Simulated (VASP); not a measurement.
A convergence study with VASP on KTaO3 (cubic perovskite): one setting is varied, all else stays as given below, so the limit is that of these other settings.

```
CELL_PARAMETERS angstrom
      3.99000     0.00000     0.00000
      0.00000     3.99000     0.00000
      0.00000     0.00000     3.99000
ATOMIC_POSITIONS crystal
  K  0.00000 0.00000 0.00000
  Ta 0.50000 0.50000 0.50000
  O  0.50000 0.00000 0.50000
  O  0.00000 0.50000 0.50000
  O  0.50000 0.50000 0.00000
```

All values below come from LDA (Ceperley-Alder, Perdew-Zunger), VASP's LDA PAW potentials (set 64) (plane waves; VASP). The tightest run used: 700 eV cut-off, 10×10×10 Monkhorst-Pack mesh, Gaussian smearing of 0.050 eV, potentials K_sv Ta_pv O.

The settings run are 2×2×2 mesh; 3×3×3 mesh; 4×4×4 mesh; 5×5×5 mesh; 6×6×6 mesh; 7×7×7 mesh; 8×8×8 mesh; 9×9×9 mesh; 10×10×10 mesh. From which on does the energy per atom stay within 0.005 eV/atom of the tightest run?

From 4×4×4 mesh on: it is off by 0.0045 there and by no more than 0.005 in any finer run, while 3×3×3 mesh is off by 0.0292.
```tsv
setting	E (eV/atom)	pressure (GPa)	irreducible k-points	difference judged (eV/atom)
2×2×2 mesh	-9.1437	-5.88	1	0.1319
3×3×3 mesh	-8.9826	-4.65	4	0.0292
4×4×4 mesh	-9.0163	-4.94	4	0.0045
5×5×5 mesh	-9.0107	-4.91	10	0.0011
6×6×6 mesh	-9.0120	-4.92	10	0.0002
7×7×7 mesh	-9.0118	-4.91	20	0.0000
8×8×8 mesh	-9.0118	-4.91	20	0.0000
9×9×9 mesh	-9.0118	-4.91	35	0.0000
10×10×10 mesh	-9.0118	-4.91	35	0.0000
```

The compound is KTaO3 in the cubic perovskite structure. The cell was not relaxed at this level.
